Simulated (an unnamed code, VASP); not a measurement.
## SnS2: VASP beside the unnamed code

One calculation is typed for both programs; each brings its own data sets. How far apart do they land? The cell is taken from a series of runs on this material, whose earlier steps may have relaxed, scaled, displaced or heated it; both programs get it as it stands.

Program: the unnamed code. Level of theory: plane waves, with VASP 6.6.1 beside it; PBE. Results are calculated unless marked as measured.

**1. Set-up**

The cell holds 3 atoms: 1 Sn and 2 S. Cell: a = 3.795 Å, b = 3.661 Å, c = 30.000 Å, α = 90.0°, β = 90.0°, γ = 121.2°. Vacuum lies along c.

**2. VASP: zone-centre phonons, PBE, pair 1**

Second derivatives magnify differences that forces hide, and they need a tight electronic threshold.

Lines of VASP's logs that name or quote its potential files are left out.

The input, INCAR:

```
SYSTEM = SnS2
PREC = Accurate
ENCUT = 500
EDIFF = 1E-08
NELM = 120
ISMEAR = 0
SIGMA = 0.01
LREAL = .FALSE.
ALGO = Normal
GGA = PE
NBANDS = 19
LORBIT = 11
LWAVE = .FALSE.
LCHARG = .FALSE.
ISIF = 2
IBRION = 8
LASPH = .TRUE.
GGA_COMPAT = .FALSE.
EFERMI = MIDGAP
NELMDL = -8
KPAR = 2
```

The input, POSCAR:

```
SnS2
1.0
    3.7954177182      0.0000000000      0.0000000000
   -1.8977088591      3.1304077733      0.0000000000
    0.0000000000      0.0000000000     30.0000000000
Sn S
1 2
Direct
    0.3329823152      0.6659646305      0.3333333333
    0.6668421757      0.3336843515      0.3869894012
    0.6668421757      0.3336843515      0.2796772654
```

The input, KPOINTS:

```
Automatic mesh
0
Gamma
9 9 1
0 0 0
```

PAW data sets: Sn_d and S (PBE family, release 64).

On the command line:

```bash
> mpirun -np 2 vasp_std
```

Numbers of over 12 decimals in the logs are rounded to 6 here.

Log:

```text
[banner, memory and clock lines left out]
running    2 mpi-ranks, on    1 nodes
 distrk:  each k-point on    1 cores,    2 groups
 distr:  one band on    1 cores,    1 groups

 POSCAR found type information on POSCAR SnS
 POSCAR found :  2 types and       3 ions
 LDA part: xc-table for (Slater+PW92), standard interpolation
 POSCAR, INCAR and KPOINTS ok, starting setup
 FFT: planning ... GRIDC
 FFT: planning ... GRID_SOFT
 FFT: planning ... GRID
 WAVECAR not read
 entering main loop
       N       E                     dE             d eps       ncg     rms          rms(c)
DAV:   1     0.179415324306E+03    0.17942E+03   -0.10374E+04  1150   0.100E+03
DAV:   2     0.111285596187E+02   -0.16829E+03   -0.16408E+03  1292   0.219E+02
DAV:   3    -0.122073832255E+02   -0.23336E+02   -0.23230E+02  1203   0.916E+01
DAV:   4    -0.129278091088E+02   -0.72043E+00   -0.71889E+00  1365   0.196E+01
DAV:   5    -0.129423726577E+02   -0.14564E-01   -0.14558E-01  1412   0.276E+00
DAV:   6    -0.129427412510E+02   -0.36859E-03   -0.36859E-03  1360   0.351E-01
DAV:   7    -0.129427535973E+02   -0.12346E-04   -0.12346E-04  1474   0.522E-02
DAV:   8    -0.129427537526E+02   -0.15527E-06   -0.15521E-06  1388   0.641E-03    0.739E+00
DAV:   9    -0.123098169172E+02    0.63294E+00   -0.15956E+00  1469   0.118E+01    0.552E+00
DAV:  10    -0.122890191806E+02    0.20798E-01   -0.38665E-01  1063   0.353E+00    0.110E+00
DAV:  11    -0.122837255147E+02    0.52937E-02   -0.47754E-02  1201   0.189E+00    0.615E-01
DAV:  12    -0.122840129898E+02   -0.28748E-03   -0.39575E-03  1124   0.433E-01    0.144E-01
DAV:  13    -0.122840610656E+02   -0.48076E-04   -0.49352E-04  1457   0.183E-01    0.106E-01
DAV:  14    -0.122842056372E+02   -0.14457E-03   -0.14793E-04  1051   0.729E-02    0.255E-02
[...]
DAV:  21    -0.122843732258E+02   -0.64078E-05   -0.31289E-07  1137   0.160E-03    0.114E-03
DAV:  22    -0.122843745934E+02   -0.13676E-05   -0.25588E-08  1067   0.567E-04    0.209E-04
DAV:  23    -0.122843757024E+02   -0.11090E-05   -0.26551E-08   999   0.467E-04    0.233E-04
DAV:  24    -0.122843760232E+02   -0.32086E-06   -0.43892E-09  1052   0.244E-04    0.160E-04
DAV:  25    -0.122843762142E+02   -0.19093E-06   -0.42808E-09   994   0.169E-04    0.613E-05
DAV:  26    -0.122843762342E+02   -0.20066E-07   -0.28118E-11   965   0.665E-05    0.756E-05
DAV:  27    -0.122843762564E+02   -0.22194E-07    0.12850E-10   917   0.486E-05    0.133E-05
DAV:  28    -0.122843762633E+02   -0.68790E-08    0.26391E-10   850   0.267E-05
   1 F= -.12284376E+02 E0= -.12284376E+02  d E =0.000000E+00
 Linear response reoptimize wavefunctions to high precision
DAV:   1    -0.122843762701E+02   -0.67512E-08    0.28268E-10   981   0.237E-05
DAV:   2    -0.122843762701E+02   -0.72760E-11    0.30486E-10   718   0.943E-06
 Linear response DOF=           6
 Linear response progress:
  Degree of freedom:   1/  6
       N       E                     dE             d eps       ncg     rms          rms(c)
RMM:   1    -0.207357815835E+00   -0.20736E+00    0.83064E-01  1827   0.141E+01
RMM:   2    -0.212529146037E+00   -0.51713E-02   -0.15602E-02  2751   0.974E-01    0.906E-02
RMM:   3    -0.212343524605E+00    0.18562E-03   -0.14920E-03  2967   0.260E-01    0.498E-02
RMM:   4    -0.211964515233E+00    0.37901E-03   -0.14432E-04  3067   0.921E-02    0.219E-02
RMM:   5    -0.211808245069E+00    0.15627E-03   -0.26804E-05  3037   0.369E-02    0.585E-03
RMM:   6    -0.211805619878E+00    0.26252E-05   -0.40601E-06  3312   0.147E-02    0.225E-03
RMM:   7    -0.211814599900E+00   -0.89800E-05   -0.91310E-07  3308   0.581E-03    0.355E-04
RMM:   8    -0.211817378306E+00   -0.27784E-05   -0.26613E-07  3452   0.246E-03    0.981E-05
RMM:   9    -0.211818327599E+00   -0.94929E-06    0.10762E-08  3347   0.105E-03    0.450E-05
RMM:  10    -0.211818468557E+00   -0.14096E-06    0.98464E-08  3484   0.460E-04    0.132E-05
RMM:  11    -0.211818472944E+00   -0.43871E-08    0.46893E-08  3483   0.206E-04    0.158E-05
 first order change of Fermi-energy   0.10507E-03
 force on displaced ion       1 direction 1 :  -3.923  -0.002   0.000
 Linear response progress:
  Degree of freedom:   2/  6
       N       E                     dE             d eps       ncg     rms          rms(c)
RMM:   1    -0.206759817315E+00   -0.20676E+00    0.85103E-01  1113   0.140E+01
RMM:   2    -0.211883887393E+00   -0.51241E-02   -0.15937E-02  1682   0.991E-01    0.925E-02
RMM:   3    -0.211721009410E+00    0.16288E-03   -0.14765E-03  1806   0.258E-01    0.511E-02
RMM:   4    -0.211342587905E+00    0.37842E-03   -0.14063E-04  1850   0.903E-02    0.218E-02
RMM:   5    -0.211195843366E+00    0.14674E-03   -0.26445E-05  1892   0.367E-02    0.583E-03
RMM:   6    -0.211193362834E+00    0.24805E-05   -0.33601E-06  2061   0.143E-02    0.225E-03
RMM:   7    -0.211201982075E+00   -0.86192E-05   -0.57877E-07  2008   0.571E-03    0.360E-04
RMM:   8    -0.211204475671E+00   -0.24936E-05   -0.17867E-07  2109   0.244E-03    0.104E-04
RMM:   9    -0.211205378989E+00   -0.90332E-06   -0.26612E-08  2034   0.103E-03    0.625E-05
RMM:  10    -0.211205495694E+00   -0.11671E-06   -0.67185E-09  2092   0.477E-04    0.271E-05
RMM:  11    -0.211205615736E+00   -0.12004E-06   -0.11128E-08  2082   0.221E-04    0.129E-05
RMM:  12    -0.211205672064E+00   -0.56328E-07   -0.13811E-08  2017   0.119E-04    0.109E-05
[...]
RMM:   3    -0.240809911936E+00    0.11945E-02   -0.24547E-03  1935   0.324E-01    0.105E-01
RMM:   4    -0.240001455651E+00    0.80846E-03   -0.39677E-04  1886   0.143E-01    0.622E-02
RMM:   5    -0.239373116564E+00    0.62834E-03   -0.12837E-04  1889   0.897E-02    0.237E-02
RMM:   6    -0.239308851428E+00    0.64265E-04   -0.10754E-05  2055   0.333E-02    0.143E-02
RMM:   7    -0.239401575270E+00   -0.92724E-04    0.13496E-07  1872   0.155E-02    0.486E-03
RMM:   8    -0.239414986494E+00   -0.13411E-04    0.20093E-06  1946   0.559E-03    0.128E-03
RMM:   9    -0.239422869585E+00   -0.78831E-05   -0.33083E-06  1986   0.222E-03    0.527E-04
RMM:  10    -0.239425224483E+00   -0.23549E-05    0.37705E-07  1895   0.102E-03    0.241E-04
RMM:  11    -0.239425704248E+00   -0.47977E-06    0.21895E-07  1954   0.542E-04    0.144E-04
RMM:  12    -0.239425239768E+00    0.46448E-06    0.60467E-08  1900   0.522E-04    0.101E-04
RMM:  13    -0.239424514673E+00    0.72510E-06   -0.44170E-08  1942   0.238E-04    0.504E-05
RMM:  14    -0.239424452181E+00    0.62492E-07   -0.20507E-07  1979   0.114E-04    0.324E-05
RMM:  15    -0.239424696119E+00   -0.24394E-06    0.45566E-08  1908   0.655E-05    0.156E-05
RMM:  16    -0.239424646960E+00    0.49158E-07   -0.49442E-08  1969   0.322E-05    0.546E-06
RMM:  17    -0.239424675184E+00   -0.28224E-07    0.10068E-08  1819   0.263E-05    0.367E-06
RMM:  18    -0.239424659342E+00    0.15842E-07   -0.56455E-09  1874   0.156E-05    0.224E-06
RMM:  19    -0.239424653444E+00    0.58978E-08    0.97177E-09  1908   0.799E-06    0.833E-07
 first order change of Fermi-energy  -0.11659E-02
 force on displaced ion       1 direction 3 :   0.000   0.024 -15.157
 Linear response progress:
  Degree of freedom:   4/  6
       N       E                     dE             d eps       ncg     rms          rms(c)
RMM:   1    -0.101751175546E+00   -0.10175E+00    0.78568E-03  3601   0.175E+00
RMM:   2    -0.100947881362E+00    0.80329E-03   -0.33772E-03  2765   0.360E-01    0.123E-01
RMM:   3    -0.101331390220E+00   -0.38351E-03   -0.31674E-04  3008   0.111E-01    0.587E-02
RMM:   4    -0.101753018223E+00   -0.42163E-03   -0.99179E-05  3024   0.551E-02    0.132E-02
RMM:   5    -0.101794852671E+00   -0.41834E-04   -0.75197E-06  3204   0.172E-02    0.562E-03
RMM:   6    -0.101784291488E+00    0.10561E-04   -0.85643E-07  3195   0.506E-03    0.282E-03
RMM:   7    -0.101801944536E+00   -0.17653E-04   -0.51544E-07  3082   0.248E-03    0.388E-04
RMM:   8    -0.101800771112E+00    0.11734E-05   -0.52897E-07  3368   0.662E-04    0.154E-04
RMM:   9    -0.101800142474E+00    0.62864E-06   -0.13997E-07  3164   0.252E-04    0.408E-05
RMM:  10    -0.101800610414E+00   -0.46794E-06   -0.15667E-07  3401   0.888E-05    0.232E-05
RMM:  11    -0.101800706972E+00   -0.96558E-07    0.44938E-07  3449   0.323E-05    0.148E-05
RMM:  12    -0.101800705202E+00    0.17701E-08    0.11741E-07  3347   0.149E-05    0.301E-06
RMM:  13    -0.101800709970E+00   -0.47683E-08   -0.23753E-08  3214   0.618E-06    0.799E-07
 first order change of Fermi-energy  -0.19171E-03
 force on displaced ion       2 direction 1 :   0.353  -0.004   0.002
 Linear response progress:
  Degree of freedom:   5/  6
       N       E                     dE             d eps       ncg     rms          rms(c)
RMM:   1    -0.101054696465E+00   -0.10105E+00    0.69590E-03  2176   0.176E+00
RMM:   2    -0.100174879152E+00    0.87982E-03   -0.36283E-03  1677   0.377E-01    0.122E-01
RMM:   3    -0.100565708200E+00   -0.39083E-03   -0.30911E-04  1847   0.115E-01    0.587E-02
RMM:   4    -0.100984863352E+00   -0.41916E-03   -0.88920E-05  1858   0.542E-02    0.134E-02
RMM:   5    -0.101029553415E+00   -0.44690E-04   -0.71995E-06  1982   0.162E-02    0.690E-03
RMM:   6    -0.101029239085E+00    0.31433E-06   -0.12440E-06  1872   0.662E-03    0.262E-03
RMM:   7    -0.101031785320E+00   -0.25462E-05   -0.10422E-07  1969   0.199E-03    0.169E-03
RMM:   8    -0.101044297787E+00   -0.12512E-04   -0.95675E-08  1791   0.139E-03    0.209E-04
RMM:   9    -0.101045051787E+00   -0.75400E-06   -0.45113E-08  2074   0.392E-04    0.101E-04
RMM:  10    -0.101044440926E+00    0.61086E-06    0.26619E-07  1936   0.161E-04    0.340E-05
RMM:  11    -0.101044863493E+00   -0.42257E-06   -0.55869E-07  2052   0.683E-05    0.148E-05
RMM:  12    -0.101044896886E+00   -0.33393E-07    0.48370E-07  2091   0.278E-05    0.569E-06
RMM:  13    -0.101044924788E+00   -0.27902E-07    0.48245E-08  2003   0.173E-05    0.270E-06
RMM:  14    -0.101044930127E+00   -0.53389E-08    0.58967E-08  1923   0.139E-05    0.391E-06
 first order change of Fermi-energy  -0.14376E-01
 force on displaced ion       2 direction 2 :  -0.000  -0.300  -0.349
 Linear response progress:
  Degree of freedom:   6/  6
       N       E                     dE             d eps       ncg     rms          rms(c)
RMM:   1    -0.142099164582E+00   -0.14210E+00    0.44406E-03  2145   0.185E+00
RMM:   2    -0.139302330114E+00    0.27968E-02   -0.47423E-03  1817   0.375E-01    0.171E-01
RMM:   3    -0.139078471612E+00    0.22386E-03   -0.48165E-04  1886   0.121E-01    0.784E-02
RMM:   4    -0.139038800253E+00    0.39671E-04   -0.14430E-04  1898   0.622E-02    0.436E-02
RMM:   5    -0.139050909279E+00   -0.12109E-04   -0.30735E-05  1933   0.302E-02    0.143E-02
RMM:   6    -0.139059629053E+00   -0.87198E-05   -0.29811E-06  1960   0.106E-02    0.511E-03
RMM:   7    -0.139057933987E+00    0.16951E-05   -0.83692E-07  1855   0.488E-03    0.102E-03
RMM:   8    -0.139060548053E+00   -0.26141E-05   -0.59960E-08  1923   0.180E-03    0.797E-04
RMM:   9    -0.139062780634E+00   -0.22326E-05    0.20710E-07  1804   0.953E-04    0.258E-04
RMM:  10    -0.139063977231E+00   -0.11966E-05    0.98489E-07  1935   0.581E-04    0.178E-04
RMM:  11    -0.139065448710E+00   -0.14715E-05   -0.83740E-07  1945   0.537E-04    0.111E-04
RMM:  12    -0.139066747744E+00   -0.12990E-05   -0.73805E-07  1979   0.319E-04    0.465E-05
RMM:  13    -0.139067147821E+00   -0.40008E-06   -0.47662E-07  2002   0.188E-04    0.382E-05
RMM:  14    -0.139067200757E+00   -0.52936E-07    0.19228E-08  2036   0.136E-04    0.102E-05
RMM:  15    -0.139067243378E+00   -0.42621E-07   -0.64297E-08  1916   0.582E-05    0.783E-06
RMM:  16    -0.139067291976E+00   -0.48598E-07    0.15220E-08  1917   0.568E-05    0.486E-06
RMM:  17    -0.139067298285E+00   -0.63090E-08   -0.63359E-08  1895   0.265E-05    0.255E-06
 first order change of Fermi-energy   0.41949E+00
 force on displaced ion       2 direction 3 :   0.000  -0.360 -10.758
 Linear response finished
```

Hardware: 2 MPI ranks of Intel Xeon 6975P-C (Granite Rapids), shared host.

From OUTCAR (step 2):

```text
ion  position               nearest neighbor table
   1  0.333  0.666  0.333-   2 2.64   3 2.64   2 2.70   3 2.70   2 2.70   3 2.70
   2  0.667  0.334  0.387-   1 2.64   1 2.70   1 2.70
   3  0.667  0.334  0.280-   1 2.64   1 2.70   1 2.70

  LATTYP: Found a base centered orthorhombic cell.
 ALAT       =     3.7954177182
 B/A-ratio  =     1.6495721977
 C/A-ratio  =     7.9042683118

 Subroutine GETGRP returns: Found  4 space group operations
 (whereof  2 operations were pure point group operations)

The static configuration has the point symmetry C_1h.
 The point group associated with its full space group is C_2v.

 Found     25 irreducible k-points:

   k-points           NKPTS =     25   k-points in BZ     NKDIM =     25   number of bands    NBANDS=     19

   dimension x,y,z NGX =    28 NGY =   28 NGZ =  224
   dimension x,y,z NGXF=    56 NGYF=   56 NGZF=  448

   ENCUT  =  500.0 eV  36.75 Ry    6.06 a.u.   6.92  6.67 54.70*2*pi/ulx,y,z

   NELECT =      26.0000    total number of electrons

 k-points in reciprocal lattice and weights: Automatic mesh
   0.00000000  0.00000000  0.00000000       0.012
   0.11111111 -0.00000000  0.00000000       0.049
   0.22222222  0.00000000  0.00000000       0.049
   0.33333333  0.00000000  0.00000000       0.049
   0.44444444  0.00000000  0.00000000       0.049
   0.00000000  0.11111111  0.00000000       0.025
   0.11111111  0.11111111  0.00000000       0.049
   0.22222222  0.11111111  0.00000000       0.049
   0.33333333  0.11111111  0.00000000       0.049
[...]
0.00000000  0.44444444  0.00000000       0.025
   0.11111111  0.44444444  0.00000000       0.025

 average (electrostatic) potential at core
       1-111.3025       2 -94.9760       3 -94.9760

  Total       -2.8391371     -0.7649970     -0.0523536      0.0000000      0.0000000      0.0000000
  in kB      -12.7618957     -3.4386549     -0.2353290      0.0000000      0.0000000      0.0000000
  external PRESSURE =      -5.4786266 kB  Pullay stress =       0.0000000 kB

  energy-cutoff  :      500.00
  volume of cell :      356.44
      direct lattice vectors                 reciprocal lattice vectors
     3.795417718  0.000000000  0.000000000     0.263475610  0.159723600  0.000000000
    -1.897708859  3.130407773  0.000000000     0.000000000  0.319447201  0.000000000
     0.000000000  0.000000000 30.000000000     0.000000000  0.000000000  0.033333333

 POSITION                                       TOTAL-FORCE (eV/Angst)
 -----------------------------------------------------------------------------------
     -0.00000      2.08474     10.00000         0.000000      0.001819      0.000000
      1.89771      1.04457     11.60968         0.000000     -0.000910     -0.008220
      1.89771      1.04457      8.39032         0.000000     -0.000910      0.008220
 -----------------------------------------------------------------------------------
    total drift:                                0.000001     -0.000856      0.000024

 Eigenvectors and eigenvalues of the dynamical matrix
 ----------------------------------------------------

   1 f  =   10.305523 THz    64.751512 2PiTHz  343.755254 cm-1    42.620200 meV
             X         Y         Z           dx          dy          dz
     -0.000000  2.084741 10.000000     0.000000    0.028413    0.000000
      1.897709  1.044568 11.609682    -0.000000   -0.027225   -0.706297
      1.897709  1.044568  8.390318    -0.000000   -0.027225    0.706297

   2 f  =    9.447798 THz    59.362266 2PiTHz  315.144620 cm-1    39.072935 meV
             X         Y         Z           dx          dy          dz
     -0.000000  2.084741 10.000000     0.000000    0.000000    0.591307
      1.897709  1.044568 11.609682    -0.000000   -0.020471   -0.569876
      1.897709  1.044568  8.390318    -0.000000    0.020471   -0.569876

   3 f  =    5.341973 THz    33.564606 2PiTHz  178.189036 cm-1    22.092615 meV
             X         Y         Z           dx          dy          dz
     -0.000000  2.084741 10.000000     0.000000   -0.592433    0.000000
      1.897709  1.044568 11.609682    -0.000000    0.568654   -0.033836
      1.897709  1.044568  8.390318    -0.000000    0.568654    0.033836

   4 f  =    4.779597 THz    30.031092 2PiTHz  159.430188 cm-1    19.766815 meV
             X         Y         Z           dx          dy          dz
     -0.000000  2.084741 10.000000     0.594603    0.000000    0.000000
      1.897709  1.044568 11.609682    -0.568528   -0.000000    0.000000
      1.897709  1.044568  8.390318    -0.568528    0.000000    0.000000

   5 f/i=    0.005838 THz     0.036678 2PiTHz    0.194719 cm-1     0.024142 meV
             X         Y         Z           dx          dy          dz
     -0.000000  2.084741 10.000000    -0.000000    0.805119   -0.000000
      1.897709  1.044568 11.609682    -0.000000    0.419395    0.000028
      1.897709  1.044568  8.390318    -0.000000    0.419395   -0.000028

   6 f/i=    0.007283 THz     0.045763 2PiTHz    0.242946 cm-1     0.030122 meV
             X         Y         Z           dx          dy          dz
     -0.000000  2.084741 10.000000    -0.000000    0.000000    0.806279
      1.897709  1.044568 11.609682    -0.000000    0.000627    0.418278
      1.897709  1.044568  8.390318    -0.000000   -0.000627    0.418278

   7 f/i=    0.014017 THz     0.088068 2PiTHz    0.467540 cm-1     0.057968 meV
             X         Y         Z           dx          dy          dz
     -0.000000  2.084741 10.000000     0.804020    0.000000    0.000000
      1.897709  1.044568 11.609682     0.420448    0.000000    0.000000
      1.897709  1.044568  8.390318     0.420448    0.000000    0.000000

   8 f/i=    3.758731 THz    23.616806 2PiTHz  125.377786 cm-1    15.544857 meV
             X         Y         Z           dx          dy          dz
     -0.000000  2.084741 10.000000    -0.000000    0.000000    0.016410
      1.897709  1.044568 11.609682     0.000000    0.706810   -0.016876
      1.897709  1.044568  8.390318    -0.000000   -0.706810   -0.016876

   9 f/i=    4.488258 THz    28.200559 2PiTHz  149.712182 cm-1    18.561936 meV
             X         Y         Z           dx          dy          dz
     -0.000000  2.084741 10.000000    -0.000000    0.000000    0.000000
      1.897709  1.044568 11.609682    -0.707107    0.000000    0.000000
      1.897709  1.044568  8.390318     0.707107   -0.000000    0.000000

 ELASTIC MODULI CONTR FROM IONIC RELAXATION (kBar)
 Direction    XX          YY          ZZ          XY          YZ          ZX
 --------------------------------------------------------------------------------
 XX          -1.4910     -2.5080    -15.9725      0.0000      0.0000     -0.0000
 YY          -2.5080     -4.2586    -29.3341      0.0000      0.0000     -0.0000
 ZZ         -15.9725    -29.3341   -323.6923      0.0000     -0.0000     -0.0000
 XY           0.0000      0.0000      0.0000     -1.2976     -0.0000      0.0000
 YZ           0.0000      0.0000     -0.0000     -0.0000     -0.2330     -0.0000
 ZX          -0.0000     -0.0000     -0.0000     -0.0000     -0.0000      0.0000
 --------------------------------------------------------------------------------
```

(Continued in part 2 of 3.)

[Lines on the potential files, build, host, timing and source positions are cut from VASP's logs without a mark.]

[Logs are printed without paths, hosts, clocks, repeated set-up lines and the standing remarks that a program may print on its own settings, such as how far it seeks lower states.]

[Hosts, paths, dates, database ids (printed as entryN), source tags and the programs' standing remarks are cut or masked in the printed files.]

[VASP runs that did not converge can be left out without a line of their own.]
